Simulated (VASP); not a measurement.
These are modified Becke-Johnson potential (mBJ), VASP's PBE PAW potentials (set 64) (plane waves; VASP 6.6.1) values and carry that method's errors.

VASP ran on this input.

### POSCAR
```
Ge2Si14
1
    0.0000000000     5.4986659291     5.4986659291
    5.4986659291     0.0000000000     5.4986659291
    5.4986659291     5.4986659291     0.0000000000
Si Ge
14 2
Direct
  0.9985607235   0.9985607235   0.9985607235
  0.9985607235   0.9985607235   0.5043178296
  0.1250000000   0.1250000000   0.6250000000
  0.9985607235   0.5043178296   0.9985607235
  0.1250000000   0.6250000000   0.1250000000
  0.0043178296   0.4985607235   0.4985607235
  0.1250000000   0.6250000000   0.6250000000
  0.5043178296   0.9985607235   0.9985607235
  0.6250000000   0.1250000000   0.1250000000
  0.4985607235   0.0043178296   0.4985607235
  0.6250000000   0.1250000000   0.6250000000
  0.4985607235   0.4985607235   0.0043178296
  0.6250000000   0.6250000000   0.1250000000
  0.4985607235   0.4985607235   0.4985607235
  0.1250000000   0.1250000000   0.1250000000
  0.6250000000   0.6250000000   0.6250000000
```

**INCAR**
```
# general
SYSTEM   =  Ge2Si14
PREC     =  Accurate
ENCUT    =  400
LREAL    =  Auto
LASPH    =  T

# electronic loop
EDIFF    =  1E-6
NELM     =  200
ALGO     =  Normal
LMAXMIX  =  4
LMIXTAU  =  T

# smearing
ISMEAR   =  0
SIGMA    =  0.05

# functional
METAGGA  =  MBJ

# ions
ISIF     =  0

# output
LWAVE    =  F
LCHARG   =  F
```

### KPOINTS
```
Automatic mesh
0
Gamma
4 4 4
0 0 0
```

POTCAR, in this order: Si Ge_d (PBE.64 set). Program: vasp_std. Read from the step before: WAVECAR.

Output

**OSZICAR**
```
       N       E                     dE             d eps       ncg     rms          rms(c)
DAV:   1     0.554118400547E+03    0.55412E+03   -0.16199E+01   816   0.255E+01    0.718E+00
DAV:   2     0.554597014257E+03    0.47861E+00   -0.37788E+00   816   0.884E+00    0.425E+00
DAV:   3     0.556458439345E+03    0.18614E+01   -0.42189E-01   883   0.322E+00    0.225E+00
DAV:   4     0.558586203454E+03    0.21278E+01   -0.58268E-01   827   0.262E+00    0.551E-01
DAV:   5     0.558886064060E+03    0.29986E+00   -0.30069E-01   830   0.221E+00    0.350E-01
DAV:   6     0.559098197130E+03    0.21213E+00   -0.44333E-02   840   0.979E-01    0.232E-01
DAV:   7     0.559185339834E+03    0.87143E-01   -0.10525E-02   897   0.464E-01    0.206E-01
DAV:   8     0.559379800298E+03    0.19446E+00   -0.87660E-03   851   0.429E-01    0.372E-02
DAV:   9     0.559383717810E+03    0.39175E-02   -0.82348E-03   843   0.391E-01    0.334E-02
DAV:  10     0.559401649073E+03    0.17931E-01   -0.27325E-04  1056   0.911E-02    0.272E-02
DAV:  11     0.559443838421E+03    0.42189E-01   -0.11133E-04   812   0.440E-02    0.110E-02
DAV:  12     0.559434785978E+03   -0.90524E-02   -0.57561E-05   920   0.363E-02    0.126E-02
DAV:  13     0.559456983902E+03    0.22198E-01   -0.21755E-05   870   0.241E-02    0.100E-02
DAV:  14     0.559445008160E+03   -0.11976E-01   -0.20802E-05   798   0.188E-02    0.564E-03
DAV:  15     0.559449103875E+03    0.40957E-02   -0.56011E-06   820   0.103E-02    0.785E-04
DAV:  16     0.559448101982E+03   -0.10019E-02   -0.50342E-07   528   0.321E-03    0.153E-03
DAV:  17     0.559451150243E+03    0.30483E-02   -0.27914E-07   474   0.311E-03    0.122E-03
DAV:  18     0.559450026985E+03   -0.11233E-02   -0.23368E-07   477   0.221E-03    0.940E-05
DAV:  19     0.559450484079E+03    0.45709E-03   -0.26394E-08   474   0.891E-04    0.455E-04
DAV:  20     0.559450127096E+03   -0.35698E-03   -0.19565E-08   477   0.673E-04    0.678E-05
DAV:  21     0.559450112735E+03   -0.14361E-04   -0.79995E-09   474   0.400E-04    0.112E-04
DAV:  22     0.559450060695E+03   -0.52041E-04   -0.88103E-10   461   0.172E-04    0.718E-05
DAV:  23     0.559450059399E+03   -0.12960E-05   -0.28159E-10   447   0.101E-04    0.850E-05
DAV:  24     0.559450058874E+03   -0.52492E-06   -0.40726E-11   438   0.526E-05
   1 F= 0.55945006E+03 E0= 0.55945006E+03  d E =-.326673E-17
```

**OUTCAR**
```
------------------------ aborting loop because EDIFF is reached ----------------------------------------
  volume of cell :      332.51
      direct lattice vectors                 reciprocal lattice vectors
     0.000000000  5.498665929  5.498665929    -0.090931147  0.090931147  0.090931147
     5.498665929  0.000000000  5.498665929     0.090931147 -0.090931147  0.090931147
     5.498665929  5.498665929  0.000000000     0.090931147  0.090931147 -0.090931147
 POSITION                                       TOTAL-FORCE (eV/Angst)
 -----------------------------------------------------------------------------------
     10.98150     10.98150     10.98150        -0.193538     -0.193538     -0.193538
      8.26383      8.26383     10.98150         0.193538      0.193538     -0.193538
      4.12400      4.12400      1.37467         0.000000      0.000000      0.000000
      8.26383     10.98150      8.26383         0.193538     -0.193538      0.193538
      4.12400      1.37467      4.12400         0.000000      0.000000      0.000000
      5.48284      2.76516      2.76516        -0.193538      0.193538      0.193538
      6.87333      4.12400      4.12400         0.000000      0.000000      0.000000
     10.98150      8.26383      8.26383        -0.193538      0.193538      0.193538
      1.37467      4.12400      4.12400         0.000000      0.000000      0.000000
      2.76516      5.48284      2.76516         0.193538     -0.193538      0.193538
      4.12400      6.87333      4.12400         0.000000      0.000000      0.000000
      2.76516      2.76516      5.48284         0.193538      0.193538     -0.193538
      4.12400      4.12400      6.87333         0.000000      0.000000      0.000000
      5.48284      5.48284      5.48284        -0.193538     -0.193538     -0.193538
      1.37467      1.37467      1.37467         0.000000      0.000000      0.000000
      6.87333      6.87333      6.87333         0.000000      0.000000      0.000000
 -----------------------------------------------------------------------------------
    total drift:                               -0.000550     -0.000550     -0.000551
  FREE ENERGIE OF THE ION-ELECTRON SYSTEM (eV)
  ---------------------------------------------------
  free  energy   TOTEN  =       559.4500588738 eV

  energy  without entropy=      559.4500588738  energy(sigma->0) =      559.45005887

     CMBJ =    1.0000

     CMBJA=   -0.0120

     CMBJB=    1.0230

     CMBJE=    0.5000

    CMBJ =    1.1430
```
(Selected blocks of OUTCAR.)

File OUTCAR:
```
 val. band max:        5.0785465651   @ k =   0.0000   0.0000   0.0000

 cond. band min:       6.1921612268   @ k =   0.0000   0.0000   0.0000


 Fermi energy:         5.3681867508

 k-point     1 :       0.0000    0.0000    0.0000
  band No.  band energies     occupation
      1     -19.3043      2.00000
      2     -19.3043      2.00000
      3     -19.3042      2.00000
      4     -19.3042      2.00000
      5     -19.3041      2.00000
      6     -19.3040      2.00000
      7     -19.2567      2.00000
      8     -19.2567      2.00000
      9     -19.2566      2.00000
     10     -19.2566      2.00000
     11      -6.6639      2.00000
     12      -4.6918      2.00000
     13      -4.3600      2.00000
     14      -4.3600      2.00000
     15      -4.3600      2.00000
     16      -3.0257      2.00000
     17      -2.5940      2.00000
     18      -2.5940      2.00000
     19      -2.5403      2.00000
     20      -2.5403      2.00000
     21      -2.5399      2.00000
     22      -1.8545      2.00000
     23      -1.5612      2.00000
     24      -1.5612      2.00000
     25      -1.5603      2.00000
     26       2.3167      2.00000
     27       2.3171      2.00000
     28       2.3171      2.00000
     29       2.4202      2.00000
     30       2.4202      2.00000
     31       2.4215      2.00000
     32       3.7568      2.00000
     33       3.7568      2.00000
     34       3.8272      2.00000
     35       3.8276      2.00000
     36       3.8276      2.00000
     37       4.1215      2.00000
     38       4.1215      2.00000
     39       4.1230      2.00000
     40       5.0780      2.00000
     41       5.0780      2.00000
     42       5.0785      2.00000
     43       6.1922      0.00000
     44       6.5475      0.00000
     45       6.5475      0.00000
     46       6.5489      0.00000
     47       6.6379      0.00000
     48       6.6379      0.00000
     49       6.7174      0.00000
     50       7.1431      0.00000
     51       7.1436      0.00000
...
```

mBJ is a potential without an energy functional, so only the levels count.

The 16-atom cell is an ordered stand-in for a silicon-rich Si–Ge alloy. It doubles the primitive diamond cell along each axis, which folds the X points onto Γ. Both band edges at Γ therefore don't mean a direct gap: as in silicon, the conduction band minimum lies near X in the unfolded zone, and the 4×4×4 mesh only samples it coarsely.

The cell's shape comes from a PBE relaxation.
